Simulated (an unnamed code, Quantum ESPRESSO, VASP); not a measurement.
## Code comparison for ZnF2 (P1, 6 atoms in the cell)

Self-consistent single point, at a second geometry (atoms moved at random). First geometry:

```
ZnF2
1.0
    4.70000     0.00000     0.00000
    0.00000     4.70000     0.00000
    0.00000     0.00000     3.13000
Zn F
2 4
Direct
  0.00000   0.00000   0.00000
  0.50000   0.50000   0.50000
  0.30300   0.30300   0.00000
  0.80300   0.19700   0.50000
  0.19700   0.80300   0.50000
  0.69700   0.69700   0.00000
```

Second geometry:
```xyz
6
Lattice="4.7000 0.0000 0.0000 0.0000 4.7000 0.0000 0.0000 0.0000 3.1300" Properties=species:S:1:pos:R:3 pbc="T T T"
Zn    -0.0415    -0.0126    -0.0251
Zn     2.3188     2.3400     1.5833
F      1.4266     1.4082     0.0412
F      3.7902     0.9231     1.6078
F      0.9623     3.8061     1.5295
F      3.2936     3.2853    -0.0417
```

Shared settings, as the unnamed code writes them: kpoints.mp_grid.grid = 5 5 7; scf.occupations.method = fermi_dirac; scf.occupations.width = 0.01 eV. Potentials and cutoffs stand in the table.

```tsv
code	model	ΔF from the first geometry (meV/atom)	pressure (GPa)	largest force (eV/Å)	gap on the mesh (eV)	cutoff
Quantum ESPRESSO	PBE, PseudoDojo standard norm-conserving (PBE) pseudopotentials	6.6	5.94	0.549	3.682	85 Ry
VASP	PBE, VASP's PBE PAW potentials (set 64)	7.1	-3.30	0.602	3.472	400 eV
unnamed code	PBE, default PAW files	6.7	5.79	0.556	3.539	420 eV
```

Size of the force on each atom (eV/Å): Sizes of forces hide their directions.

| code | Zn1 | Zn2 | F3 | F4 | F5 | F6 |
|---|---|---|---|---|---|---|
| Quantum ESPRESSO | 0.549 | 0.172 | 0.123 | 0.514 | 0.098 | 0.489 |
| VASP | 0.602 | 0.197 | 0.132 | 0.585 | 0.094 | 0.509 |
| unnamed code | 0.556 | 0.175 | 0.121 | 0.529 | 0.093 | 0.489 |

Gaps are read on the mesh.

The spread over the programs that give each value: ΔF from the first geometry within 0.5 meV/atom; pressure within 9.24 GPa; largest force within 0.053 eV/Å; gap on the mesh within 0.210 eV.

The unnamed code's pressure is given at a fixed set of plane waves, as the other plane-wave codes print theirs; with its correction for the finite basis it is 6.64 GPa (the shift of 0.84 GPa shows how far the cutoff is from converged). In the pressure, VASP (by 9.09) lies more than 1 GPa from the median of the plane-wave programs. In the gap, Quantum ESPRESSO (by 0.143) lies more than 0.12 eV from the median of the plane-wave programs.

VASP's run is marked for a possible Pulay error in its stress at this cutoff; no cutoff test was made.

The starting cell has typed, rounded lattice constants, without a prior relaxation at this level. For this run, on top of that: atoms moved at random.

Left out of this page: GPAW and SIESTA (not drawn, or without a comparable value); CP2K (unsound by tests on forces, stress, charge or solver warnings).

Keys are those of the unnamed code.
